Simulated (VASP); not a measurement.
Data:

```yaml
crystal:
  lattice:
    - [0.00000, 3.29629, 3.29629]
    - [3.29629, 0.00000, 3.29629]
    - [3.29629, 3.29629, 0.00000]
  atoms:
    - { symbol: Mg, position: [0.25000, 0.25000, 0.25000] }
    - { symbol: Mg, position: [0.75000, 0.75000, 0.75000] }
    - { symbol: Sn, position: [0.00000, 0.00000, 0.00000] }
```

All values below come from SCAN meta-GGA, VASP's PBE PAW potentials (set 64) (plane waves; VASP). Settings: 520 eV cut-off, 6×6×6 Γ-centred mesh, Gaussian smearing of 0.050 eV, potentials Mg Sn_d.

Question: Give the stress tensor in GPa (positive for a compressed cell).

Answer: 
```
3.34  0.00  0.00
0.00  3.34  0.00
0.00  0.00  3.34
```
The pressure is its mean diagonal, 3.34 GPa.

The compound is Mg2Sn in the antifluorite structure. This cell is one point of a volume scan, at 0.94 of the reference volume.
